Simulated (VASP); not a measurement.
# Y3GaC (Pm-3m) in VASP: notebook

Y3GaC is run at these levels: PBEsol; tasks: single point, relaxation of cell and atoms.

Everything below comes from runs of VASP 6.6.1. Logs are shortened: lines on timing, memory, paths and dates and some standing lists are left out, and cuts for length are marked.

**1. The cell of the first run**

The structure is cubic, space group Pm-3m (No. 221). Conventional cell: a = 4.806 Å, b = 4.806 Å, c = 4.806 Å, α = 90.00°, β = 90.00°, γ = 90.00°. Y (site symmetry 4/mmm) has 2 C at 2.40 Å within 3.2 Å. Within 4.5 Å of Ga (site symmetry m-3m) lie 12 Y at 3.40 Å and 8 C at 4.16 Å. Within 3.2 Å of C (site symmetry m-3m) lie 6 Y at 2.40 Å.

**2. Single point, PBEsol**

File INCAR:

```
SYSTEM = Y3GaC
PREC     = Accurate       ! precision mode
ENCUT    = 520            ! plane-wave cutoff, eV
EDIFF    = 1E-7           ! SCF threshold, eV
ISMEAR   = 0              ! smearing method
SIGMA    = 0.1            ! smearing width, eV
LREAL    = .False.        ! projectors in reciprocal space
LASPH    = .True.         ! aspherical terms in the spheres
NELM     = 100            ! most SCF steps
ALGO     = Normal         ! electronic algorithm
ISIF     = 2              ! what is computed and relaxed
LWAVE    = .False.        ! write WAVECAR
LCHARG   = .False.        ! write CHGCAR
GGA      = PS             ! functional
NBANDS   = 33             ! bands
```

File KPOINTS:

```
Automatic mesh
0
Gamma
  8 8 8
  0 0 0
```

File POSCAR:

```
Y3GaC
1.0
    4.8064313072      0.0000000000      0.0000000000
    0.0000000000      4.8064313072      0.0000000000
    0.0000000000      0.0000000000      4.8064313072
Y Ga C
3 1 1
Direct
    0.5000000000      0.5000000000      0.0000000000
    0.0000000000      0.5000000000      0.5000000000
    0.5000000000      0.0000000000      0.5000000000
    0.0000000000      0.0000000000      0.0000000000
    0.5000000000      0.5000000000      0.5000000000
```

Potentials or basis: VASP PAW PBE potentials, release 64 (Y_sv, Ga_d, C).

Launch:

```console
> cat potpaw_PBE.64/Y_sv/POTCAR potpaw_PBE.64/Ga_d/POTCAR potpaw_PBE.64/C/POTCAR > POTCAR
> mpirun -np 1 vasp_std > vasp.out
```

OUTCAR:

```text
SYSTEM = Y3GaC
   PREC = Accurate
   ENCUT = 520
   EDIFF = 1E-7
   ISMEAR = 0
   LREAL = .False.
   LASPH = .True.
   NELM = 100
   ISIF = 2
   GGA = PS

 ion  position               nearest neighbor table
   1  0.500  0.500  0.000-   5 2.40   5 2.40   4 3.40   2 3.40   2 3.40   3 3.40   3 3.40   3 3.40
                             4 3.40   3 3.40   2 3.40   4 3.40   2 3.40   4 3.40
   2  0.000  0.500  0.500-   5 2.40   5 2.40   4 3.40   1 3.40   1 3.40   4 3.40   3 3.40   4 3.40
                             4 3.40   1 3.40   3 3.40   3 3.40   1 3.40   3 3.40
   3  0.500  0.000  0.500-   5 2.40   5 2.40   4 3.40   1 3.40   1 3.40   4 3.40   1 3.40   2 3.40
                             2 3.40   1 3.40   2 3.40   4 3.40   4 3.40   2 3.40
   4  0.000  0.000  0.000-   1 3.40   2 3.40   3 3.40   2 3.40   3 3.40   1 3.40   2 3.40   2 3.40
                             1 3.40   3 3.40   3 3.40   1 3.40
   5  0.500  0.500  0.500-   1 2.40   2 2.40   3 2.40   1 2.40   3 2.40   2 2.40

  LATTYP: Found a simple cubic cell.
 ALAT       =     4.8064313072

  Lattice vectors:

 A1 = (   4.8064313072,   0.0000000000,   0.0000000000)
 A2 = (   0.0000000000,   4.8064313072,   0.0000000000)
 A3 = (   0.0000000000,   0.0000000000,   4.8064313072)

Analysis of symmetry for initial positions (statically):
=====================================================================
 Subroutine PRICEL returns:
 Original cell was already a primitive cell.

 Routine SETGRP: Setting up the symmetry group for a
 simple cubic supercell.

 Subroutine GETGRP returns: Found 48 space group operations
 (whereof 48 operations were pure point group operations)
 out of a pool of 48 trial point group operations.

The static configuration has the point symmetry O_h .

Analysis of symmetry for dynamics (positions and initial velocities):
=====================================================================
 Subroutine PRICEL returns:
 Original cell was already a primitive cell.

 Routine SETGRP: Setting up the symmetry group for a
 simple cubic supercell.

 Subroutine GETGRP returns: Found 48 space group operations
 (whereof 48 operations were pure point group operations)
 out of a pool of 48 trial point group operations.

The dynamic configuration has the point symmetry O_h .

 Subroutine INISYM returns: Found 48 space group operations
 (whereof 48 operations are pure point group operations),
 and found     1 'primitive' translations

----------------------------------------------------------------------------------------

                                     Primitive cell

  volume of cell :     111.0371

  direct lattice vectors                    reciprocal lattice vectors
     4.806431307  0.000000000  0.000000000     0.208054570  0.000000000  0.000000000
     0.000000000  4.806431307  0.000000000     0.000000000  0.208054570  0.000000000
     0.000000000  0.000000000  4.806431307     0.000000000  0.000000000  0.208054570

  length of vectors
     4.806431307  4.806431307  4.806431307     0.208054570  0.208054570  0.208054570

  position of ions in fractional coordinates (direct lattice)
     0.500000000  0.500000000  0.000000000
     0.000000000  0.500000000  0.500000000
     0.500000000  0.000000000  0.500000000
     0.000000000  0.000000000  0.000000000
     0.500000000  0.500000000  0.500000000

  ion indices of the primitive-cell ions
   primitive index   ion index
                 1           1
                 2           2
                 3           3
                 4           4
                 5           5

----------------------------------------------------------------------------------------

 KPOINTS: Automatic mesh

Automatic generation of k-mesh.
 Grid dimensions read from file:
 generate k-points for:    8    8    8

 Generating k-lattice:

  Cartesian coordinates                     Fractional coordinates (reciprocal lattice)
     0.026006821  0.000000000  0.000000000     0.125000000  0.000000000  0.000000000
     0.000000000  0.026006821  0.000000000     0.000000000  0.125000000  0.000000000
     0.000000000  0.000000000  0.026006821     0.000000000  0.000000000  0.125000000

  Length of vectors
     0.026006821  0.026006821  0.026006821

  Shift w.r.t. Gamma in fractional coordinates (k-lattice)
     0.000000000  0.000000000  0.000000000

 Subroutine IBZKPT returns following result:
 ===========================================

 Found     35 irreducible k-points:

 Following reciprocal coordinates:
            Coordinates               Weight
  0.000000  0.000000  0.000000      1.000000
  0.125000  0.000000  0.000000      6.000000
  0.250000  0.000000  0.000000      6.000000
  0.375000  0.000000  0.000000      6.000000
  0.500000  0.000000  0.000000      3.000000
  0.125000  0.125000  0.000000     12.000000
[... 16 lines left out ...]
  0.375000  0.375000  0.125000     24.000000
  0.500000  0.375000  0.125000     24.000000
 [... further k-points ...]
   k-points           NKPTS =     35   k-points in BZ     NKDIM =     35   number of bands    NBANDS=     33
   number of dos      NEDOS =    301   number of ions     NIONS =      5
   total plane-waves  NPLWV =  46656
   dimension x,y,z NGX =    36 NGY =   36 NGZ =   36
   dimension x,y,z NGXF=    72 NGYF=   72 NGZF=   72
   ions per type =               3   1   1
   NGX,Y,Z   is equivalent  to a cutoff of  12.45, 12.45, 12.45 a.u.
   NGXF,Y,Z  is equivalent  to a cutoff of  24.90, 24.90, 24.90 a.u.
 SYSTEM =  Y3GaC
   PREC   = accura    normal or accurate (medium, high low for compatibility)
   ISTART =      0    job   : 0-new  1-cont  2-samecut
   ICHARG =      2    charge: 1-file 2-atom 10-const
   ISPIN  =      1    spin polarized calculation?
   LNONCOLLINEAR =      F non collinear calculations
   LSORBIT =      F    spin-orbit coupling
   LASPH  =      T    aspherical Exc in radial PAW
   ENCUT  =  520.0 eV  38.22 Ry    6.18 a.u.   8.94  8.94  8.94*2*pi/ulx,y,z
   NELM   =    100;   NELMIN=  2; NELMDL= -5     # of ELM steps
   EDIFF  = 0.1E-06   stopping-criterion for ELM
   LREAL  =      F    real-space projection
   EDIFFG = 0.1E-05   stopping-criterion for IOM
   NSW    =      0    number of steps for IOM
   IBRION =     -1    ionic relax: 0-MD 1-quasi-New 2-CG
   NFREE  =      0    steps in history (QN), initial steepest desc. (CG)
   ISIF   =      2    stress and relaxation
   ISYM   =      2    0-nonsym 1-usesym 2-fastsym
   POTIM  = 0.5000    time-step for ionic-motion
   TEBEG  =    0.0;   TEEND  =   0.0 temperature during run
   PSTRESS=    0.0 pullay stress
   NELECT =      50.0000    total number of electrons
   NUPDOWN=      -1.0000    fix difference up-down
   EMIN   =  10.00;   EMAX   =-10.00  energy-range for DOS
   EFERMI =   0.00;   METHOD = LEGACY
   ISMEAR =     0;   SIGMA  =   0.10  broadening in eV -4-tet -1-fermi 0-gaus
   EFERMI_NEDOS =   21; number of points for ismear=-14 and -15
   IALGO  =     38    algorithm
   IMIX   =      4    mixing-type and parameters
     AMIX     =   0.40;   BMIX     =  1.00
     AMIX_MAG =   1.60;   BMIX_MAG =  1.00
  volume/ion in A,a.u.               =      22.21       149.86
  Fermi-wavevector in a.u.,A,eV,Ry     =   1.254803  2.371233 21.422777  1.574530
  Thomas-Fermi vector in A             =   2.388590
   LORBIT       =      0    0 simple, 1 ext, 2 COOP (PROOUT), +10 PAW based schemes
   GGA     = PS    functional components
   LHFCALC =     F    Hartree Fock is set to
   AEXX    =    0.0000 exact exchange contribution
   IVDW    =     0    specifies the selected vdW correction
   LEPSILON=     F    determine dielectric tensor
   LRPA    =     F    only Hartree local field effects (RPA)
 non-spin polarized calculation
 Gauss-broadening in eV      SIGMA  =   0.10
  energy-cutoff  :      520.00
  volume of cell :      111.04
 maximum number of plane-waves:      3016
 NGX is ok and might be reduce to    36
   NGX = 17   NGY = 17   NGZ = 17

 number of electron      50.0000002 magnetization

 Free energy of the ion-electron system (eV)
  ---------------------------------------------------
  ext. energy  EPLUGINS =         0.00000000
  ---------------------------------------------------
  free energy    TOTEN  =       -36.04788735 eV

  energy without entropy =      -36.04318303  energy(sigma->0) =      -36.04553519

 E-fermi :   3.5092     XC(G=0): -10.3821

 val. band max:        3.5073972871   @ k =   0.1250   0.0000   0.0000
 cond. band min:       3.5197606277   @ k =   0.1250   0.0000   0.0000
 fundamental gap:      0.0123633407
 Fermi energy:         3.5092237488

 k-point     1 :       0.0000    0.0000    0.0000
  band No.  band energies     occupation
      1     -38.3624      2.00000
      2     -38.2274      2.00000
      3     -38.2274      2.00000
      4     -18.7205      2.00000
      5     -18.7205      2.00000
      6     -18.7205      2.00000
[... 25 lines left out ...]
     32       7.1722      0.00000
     33       7.1722      0.00000

 k-point     2 :       0.1250    0.0000    0.0000
  band No.  band energies     occupation
      1     -38.3578      2.00000
      2     -38.2319      2.00000
      3     -38.2273      2.00000
      4     -18.7063      2.00000
      5     -18.7063      2.00000
      6     -18.7012      2.00000
[... 25 lines left out ...]
     32       7.2837      0.00000
     33       7.4189      0.00000
[... 754 lines left out ...]
     32       7.3907      0.00000
     33       7.5686      0.00000

 k-point    24 :       0.5000    0.3750    0.1250
  band No.  band energies     occupation
      1     -38.2879      2.00000
      2     -38.2719      2.00000
      3     -38.2560      2.00000
      4     -18.7986      2.00000
      5     -18.6590      2.00000
      6     -18.5057      2.00000
[... 25 lines left out ...]
     32       7.3795      0.00000
     33       7.8589      0.00000

 [... further k-points ...]

------------------------ aborting loop because EDIFF is reached ----------------------------------------

  FORCE on cell =-STRESS in cart. coord.  units (eV):
  Direction    XX          YY          ZZ          XY          YZ          ZX
  --------------------------------------------------------------------------------------
  -------------------------------------------------------------------------------------
  Total       -0.0338610     -0.0338610     -0.0338610     -0.0000000     -0.0000000     -0.0000000
  in kB       -0.4885879     -0.4885879     -0.4885879     -0.0000000     -0.0000000     -0.0000000
  external PRESSURE =      -0.4885879 kB  Pullay stress =       0.0000000 kB

 VOLUME and BASIS-vectors are now :
 -----------------------------------------------------------------------------
  energy-cutoff  :      520.00
  volume of cell :      111.04
      direct lattice vectors                 reciprocal lattice vectors
     4.806431307  0.000000000  0.000000000     0.208054570  0.000000000  0.000000000
     0.000000000  4.806431307  0.000000000     0.000000000  0.208054570  0.000000000
     0.000000000  0.000000000  4.806431307     0.000000000  0.000000000  0.208054570

 POSITION                                       TOTAL-FORCE (eV/Angst)
 -----------------------------------------------------------------------------------
      2.40322      2.40322      0.00000         0.000000      0.000000      0.000000
      0.00000      2.40322      2.40322         0.000000      0.000000      0.000000
      2.40322      0.00000      2.40322         0.000000      0.000000      0.000000
      0.00000      0.00000      0.00000         0.000000      0.000000      0.000000
      2.40322      2.40322      2.40322         0.000000      0.000000      0.000000
 -----------------------------------------------------------------------------------
    total drift:                                0.000000      0.000000      0.000000

  FREE ENERGIE OF THE ION-ELECTRON SYSTEM (eV)
  ---------------------------------------------------
  free  energy   TOTEN  =       -36.0478873507 eV

  energy  without entropy=      -36.0431830327  energy(sigma->0) =      -36.04553519
```

Wall time 62 s (1 thread of Intel Xeon 6975P-C (Granite Rapids), shared host); peak memory 0.29 GiB.

What came out:

| Property | Result |
| --- | --- |
| Free energy | -36.0479 eV |
| Pressure | 0.0 GPa |
| Band gap on the k mesh | zero (band 25 reaches 3.51 eV, above the bottom of band 26 at 3.47 eV) |

Caveat: the PAW data sets were made with another functional, which shifts forces and pressure a little.

**3. Relaxation of cell and atoms, PBEsol**

File INCAR:

```
SYSTEM = Y3GaC
ALGO = Normal
EDIFF = 1E-6
EDIFFG = -0.01
ENCUT = 600
GGA = PS
IBRION = 2
ISIF = 3
ISMEAR = 0
LASPH = .TRUE.
LCHARG = .FALSE.
LREAL = .FALSE.
LWAVE = .FALSE.
NELM = 80
NSW = 100
PREC = Accurate
SIGMA = 0.1
```

File KPOINTS:

```
k-points
0
G
  8 8 8
  0 0 0
```

Edit POSCAR of step 2 so:

```diff
@@ -2,5 +2,5 @@
 1.0
-    4.8064313072      0.0000000000      0.0000000000
-    0.0000000000      4.8064313072      0.0000000000
-    0.0000000000      0.0000000000      4.8064313072
+    4.8081541679      0.0000000000      0.0000000000
+    0.0000000000      4.8081541679      0.0000000000
+    0.0000000000      0.0000000000      4.8081541679
 Y Ga C
```

Potentials or basis: VASP PAW PBE potentials, release 64 (Y_sv, Ga_d, C).

Launch:

```console
> cat potpaw_PBE.64/Y_sv/POTCAR potpaw_PBE.64/Ga_d/POTCAR potpaw_PBE.64/C/POTCAR > POTCAR
> mpirun -np 1 vasp_std > vasp.out
```

Run time: 2.6 min. Hardware: 1 thread of Intel Xeon 6975P-C (Granite Rapids), shared host; peak memory 0.35 GiB.

Results (log left out):

| Quantity | Value |
| --- | --- |
| Free energy | -36.0487 eV |
| Relaxed volume | 22.19 Å³/atom |
| Relaxed cell | a = 4.805 Å, b = 4.805 Å, c = 4.805 Å, α = 90.00°, β = 90.00°, γ = 90.00° |
| Space group after relaxing (to 0.05 Å) | Pm-3m (No. 221) |
| Energy gained by relaxing | 0.0 meV/atom |
| Ionic steps | 3 |
| Pressure after relaxing | 0.0 GPa |
| Band gap on the k mesh | zero (band 25 reaches 3.51 eV, above the bottom of band 26 at 3.47 eV) |

The path:
```tsv
step	energy change (eV)	largest force (eV/Å)	pressure (GPa)	volume (Å³)
1	0.0000	0.0000	-0.17	111.16
2	-0.0001	0.0000	0.12	110.79
3	-0.0001	0.0000	-0.04	110.94
```

Final structure:
```yaml
crystal:
  lattice:
    - [4.80502, 0.00000, 0.00000]
    - [0.00000, 4.80502, 0.00000]
    - [0.00000, 0.00000, 4.80502]
  atoms:
    - { symbol: Y, position: [0.50000, 0.50000, 0.00000] }
    - { symbol: Y, position: [0.00000, 0.50000, 0.50000] }
    - { symbol: Y, position: [0.50000, 0.00000, 0.50000] }
    - { symbol: Ga, position: [0.00000, 0.00000, 0.00000] }
    - { symbol: C, position: [0.50000, 0.50000, 0.50000] }
```

Levels at points of the mesh, in eV from the Fermi level:
| k point | band 23 | band 24 | band 25 | band 26 | band 27 | band 28 |
| --- | --- | --- | --- | --- | --- | --- |
| (0.00, 0.00, 0.00) | -0.17 | -0.17 | -0.04 | -0.04 | -0.04 | 1.97 |
| (0.50, 0.00, 0.00) | -0.76 | -0.30 | -0.30 | 0.39 | 1.02 | 2.26 |
| (0.50, 0.50, 0.00) | -1.08 | -1.08 | -0.57 | 1.87 | 1.87 | 2.11 |
| (0.50, 0.50, 0.50) | -0.16 | -0.16 | -0.16 | 1.61 | 1.61 | 1.61 |

Caveat: the PAW data sets were made with another functional, which shifts forces and pressure a little.
